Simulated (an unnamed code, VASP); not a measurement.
# Cross-check of SnTeS between VASP and the unnamed code, part 2 of 2

One calculation is typed for both programs; each brings its own data sets. How far apart do they land? Of the first pair: The structure shown is the start of the unnamed-code relaxation below; VASP solves that cell, so the two are compared at the walk's first step.

VASP 6.6.1 and the unnamed code.

So far. Step 3 (VASP: single point, PBE, start cell, pair 1): The run ends at a pressure of -0.61 GPa, with forces up to 0.12 eV/Å.

## (6) VASP: single point, PBE, relaxed atoms in a fixed cell, pair 2

Level of this step: PBE; plane waves and PAW (Sn_d, S, Te) (VASP).

The same cell, functional, mesh and smearing now go to VASP, with its own data sets.

Contents of INCAR:

```
SYSTEM = SnTeS
PREC = Accurate
ENCUT = 400
EDIFF = 1E-06
NELM = 120
ISMEAR = 1
SIGMA = 0.2
LREAL = .FALSE.
ALGO = Normal
GGA = PE
NBANDS = 19
LORBIT = 11
LWAVE = .FALSE.
LCHARG = .FALSE.
ISIF = 2
LDIPOL = .TRUE.
IDIPOL = 3
DIPOL = 0.5 0.5 0.332
LVHAR = .TRUE.
LASPH = .TRUE.
GGA_COMPAT = .FALSE.
NELMDL = -8
KPAR = 2
```

Contents of POSCAR:

```
SnTeS
1.0
    4.0898458039      0.0000000000      0.0000000000
   -2.0449229019      3.5419103638      0.0000000000
    0.0000000000      0.0000000000     30.0000000000
Sn S Te
1 1 1
Direct
    0.0000000000      0.0000000000      0.3366337984
    0.3333333333      0.6666666667      0.3823854216
    0.6666666667      0.3333333333      0.2776474468
```

Contents of KPOINTS:

```
Automatic mesh
0
Gamma
12 12 1
0 0 0
```

Potentials, in the order of the species: Sn_d, S and Te (PBE family, release 64).

Started as:

```
$ mpirun -np 2 vasp_std
```

Numbers of over 12 decimals in the logs are rounded to 6 here.

What it wrote:

```text
[... set-up lines as in an earlier step ...]
 entering main loop
       N       E                     dE             d eps       ncg     rms          rms(c)
DAV:   1     0.158025240049E+03    0.15803E+03   -0.90244E+03   874   0.809E+02
DAV:   2     0.648488531985E+01   -0.15154E+03   -0.14917E+03   977   0.206E+02
DAV:   3    -0.112392813987E+02   -0.17724E+02   -0.17663E+02   907   0.788E+01
DAV:   4    -0.118268427855E+02   -0.58756E+00   -0.58659E+00  1089   0.178E+01
[...]
DAV:  23    -0.114261417461E+02   -0.42657E-05   -0.18192E-07   809   0.142E-03    0.765E-04
DAV:  24    -0.114261457287E+02   -0.39826E-05   -0.89098E-08   797   0.962E-04    0.671E-04
DAV:  25    -0.114261465039E+02   -0.77516E-06   -0.53197E-09   667   0.378E-04
   1 F= -.11426147E+02 E0= -.11426911E+02  d E =0.229443E-02
```

Parts of OUTCAR (step 6):

```text
  Total       -2.1088485     -2.1088485     -0.0070880     -0.0000000      0.0000000      0.0000000
  in kB       -7.7748175     -7.7748175     -0.0261319     -0.0000000      0.0000000      0.0000000
  external PRESSURE =      -5.1919223 kB  Pullay stress =       0.0000000 kB

 POSITION                                       TOTAL-FORCE (eV/Angst)
 -----------------------------------------------------------------------------------
      0.00000      0.00000     10.09901        -0.000000      0.000000      0.001955
     -0.00000      2.36127     11.47156         0.000000     -0.000000      0.004302
      2.04492      1.18064      8.32942        -0.000000      0.000000     -0.006257
 -----------------------------------------------------------------------------------
    total drift:                                0.000000     -0.000000      0.001298

  FREE ENERGIE OF THE ION-ELECTRON SYSTEM (eV)
  ---------------------------------------------------
  free  energy   TOTEN  =       -11.4261465039 eV

  energy  without entropy=      -11.4284409384  energy(sigma->0) =      -11.42691132

[... 2 parts as in an earlier step ...]

[... 1 further part left out ...]
[key lines of the parts left out:]
E-fermi :  -3.5120
```

The gap is under twice the smearing width, so the edge states are partly filled and the run can't tell a small gap from a semimetal. Methfessel-Paxton smearing is not meant for a cell with a gap.

## (7) Side by side

What differs besides the data sets and the points named for the pairs above, as far as they apply: the data sets hold 36 valence electrons in the unnamed code (on its PAW soft_1 files) and 26 in VASP. Total energies have different zeros and are not compared.

The largest component of a force difference here is 6 meV/Å. Where the cell holds vacuum, a pressure given here is an average over it and none of the material.

## (8) the unnamed code: relaxation, PBE

The two programs are compared at the cell with which this relaxation starts, whose forces are those of its first step.

The structure compared here is the start of the unnamed-code relaxation; VASP solves that cell, so the two are compared at the walk's first step.

Contents of input.yaml:

```yaml
crystal:
  lattice:
    - [3.8950912418, 0.0, 0.0]
    - [-1.9475456209, 3.2720505264, 0.0]
    - [0.0, 0.0, 30.0]
  atoms:
    - { symbol: Sn, position: [0.0010269781, 0.0020539562, 0.3376697552] }
    - { symbol: S, position: [0.3346192978, 0.6692385956, 0.3853452654] }
    - { symbol: Te, position: [0.6643537241, 0.3287074482, 0.273651646] }
  periodic: [true, true, false]
kpoints:
  mp_grid: { grid: [12, 12, 1] }
hamiltonian:
  xc: pbe
  pseudopotentials: { kind: paw, paw: { folder: soft_1 } }
scf:
  occupations: { method: methfessel_paxton, width: 0.2 }
output:
  forces: true
  stress: true
  eigenvalues: true
relax:
  adjacent_minimum: "off"
  f_tol: 0.001
  max_steps: 60
```

Started as:

```
$ dft run input.yaml --threads 8 --pin off --max-ram 16384MiB --backend cpu --events-out ev --progress --plain --runs-dir out
```

What it wrote:

```text
[...]
Crystal: 3 atoms, lattice volume = 382.348 Å³
Basis set: ecut = 420 eV, 7501 PW (Γ), exchange–correlation on 54×54×432 points (8 copies of the dense FFT grid, shifted against one another)
Bands: 22, of which v1, the nominal top of the filled ones, is band 18 counted from 1 (17 counted from 0)
Symmetry: 2 space group operations
[...]
--- Relaxed structure (5 steps of the walk, 5 accepted, 0 SCFs on fresh bases) ---
  F+E_penalty+E_count = -13906.82720584 eV   max|allowed force component| = 2.779e-4 eV/Å
  cell:  # Å, volume = 382.3481 Å³
    - [3.8950912418, 0.0, 0.0]
    - [-1.9475456209, 3.2720505264, 0.0]
    - [0.0, 0.0, 30.0]
  atoms:
    - { symbol: Sn, position: [0.00137803, 0.00275605, 0.337761] }
    - { symbol: S, position: [0.335594, 0.671188, 0.385584] }
    - { symbol: Te, position: [0.663028, 0.326056, 0.273321] }
[key lines of the parts left out:]
SCF converged after 5 iterations
Free energy (F): -13906.827206 eV
Fermi energy:    -5.082513 eV
P = ½ c Tr σ = 0.9943 N/m
```

Wall time 40 s (8 threads of Arm Neoverse N1, shared host); peak memory 1 GiB.

## (9) VASP: single point, PBE, start cell, pair 3

The same cell, functional, mesh and smearing now go to VASP, with its own data sets.

INCAR is that of step 6.

Contents of POSCAR:

```
SnTeS
1.0
    3.8950912418      0.0000000000      0.0000000000
   -1.9475456209      3.2720505264      0.0000000000
    0.0000000000      0.0000000000     30.0000000000
Sn S Te
1 1 1
Direct
    0.0010270318      0.0020540636      0.3376697667
    0.3346192216      0.6692384431      0.3853452667
    0.6643536662      0.3287073324      0.2736516333
```

KPOINTS is that of step 6.

Started as:

```
$ mpirun -np 2 vasp_std
```

What it wrote:

```text
[... set-up lines as in an earlier step ...]
 entering main loop
       N       E                     dE             d eps       ncg     rms          rms(c)
DAV:   1     0.158728915689E+03    0.15873E+03   -0.93269E+03  1978   0.836E+02
DAV:   2     0.593443563621E+01   -0.15279E+03   -0.14969E+03  2132   0.209E+02
DAV:   3    -0.113216798230E+02   -0.17256E+02   -0.17154E+02  2159   0.803E+01
DAV:   4    -0.118282848411E+02   -0.50661E+00   -0.50533E+00  2360   0.165E+01
[...]
DAV:  25    -0.115185594152E+02   -0.17838E-05   -0.25264E-08  1812   0.839E-04    0.145E-03
DAV:  26    -0.115185609901E+02   -0.15749E-05   -0.11547E-08  1583   0.391E-04    0.469E-04
DAV:  27    -0.115185616551E+02   -0.66502E-06   -0.12768E-08  1696   0.369E-04
   1 F= -.11518562E+02 E0= -.11518680E+02  d E =0.354769E-03
```

Hardware: 2 MPI ranks of AMD EPYC 7R13 (Zen 3), shared host.

From OUTCAR (step 9):

```text
  Total        0.6317729      1.1021227      0.1932320      0.0000000      0.0615336      0.0000000
  in kB        2.6473580      4.6182945      0.8097124      0.0000000      0.2578481      0.0000000
  external PRESSURE =       2.6917883 kB  Pullay stress =       0.0000000 kB

 POSITION                                       TOTAL-FORCE (eV/Angst)
 -----------------------------------------------------------------------------------
      0.00000      0.00672     10.13009         0.000000      0.007156      0.021421
      0.00000      2.18978     11.56036         0.000000      0.014428      0.052190
      1.94755      1.07555      8.20955         0.000000     -0.021584     -0.073611
 -----------------------------------------------------------------------------------
    total drift:                               -0.000000     -0.000266     -0.001810

  FREE ENERGIE OF THE ION-ELECTRON SYSTEM (eV)
  ---------------------------------------------------
  free  energy   TOTEN  =       -11.5185616551 eV

  energy  without entropy=      -11.5189164239  energy(sigma->0) =      -11.51867991

[... 3 further parts left out ...]
[key lines of the parts left out:]
E-fermi :  -2.7104
```

The run ends at a pressure of 0.27 GPa, with forces up to 0.077 eV/Å.

## (10) Differences

What differs besides the data sets and the points named for the pairs above, as far as they apply: the data sets hold 36 valence electrons in the unnamed code (on its PAW soft_1 files) and 26 in VASP. Total energies have different zeros and are not compared.

Forces (eV/Å; atoms numbered as in POSCAR):

| atom | unnamed code x, y, z | VASP x, y, z |
| --- | --- | --- |
| Sn1 | 0.000, 0.006, 0.016 | 0.000, 0.007, 0.021 |
| S2 | 0.000, 0.016, 0.050 | 0.000, 0.014, 0.052 |
| Te3 | 0.000, -0.021, -0.066 | 0.000, -0.022, -0.074 |

The forces differ by 3.2 meV/Å r.m.s., which is 9.9 % of the r.m.s. force of 0.032 eV/Å (both taken over all components). Where the cell holds vacuum, a pressure given here is an average over it and none of the material.

## (11) Outcome

- r.m.s. force difference (single point, PBE, start cell, pair 1): 2.5 meV/Å
- r.m.s. force difference (single point, PBE, relaxed atoms in a fixed cell, pair 2): 2.6 meV/Å
- r.m.s. force difference (single point, PBE, start cell, pair 3): 3.2 meV/Å

In words: The r.m.s. force difference is 3.2 meV/Å (single point, PBE, start cell, pair 3), within the 12 meV/Å picked in this series as the mark of a large difference. The data sets hold unlike numbers of valence electrons (36 in the unnamed code and 26 in VASP), so part of the differences may come from the potentials. 11 further pairs of this series are not shown here. How closely two codes agree says nothing of how well the functional describes the real material.

[Lines on the potential files, build, host, timing and source positions are cut from VASP's logs without a mark.]

[Logs are printed without paths, hosts, clocks, repeated set-up lines and the standing remarks that a program may print on its own settings, such as how far it seeks lower states.]

[Hosts, paths, dates, database ids (printed as entryN), source tags and the programs' standing remarks are cut or masked in the printed files.]

[VASP runs that did not converge can be left out without a line of their own.]
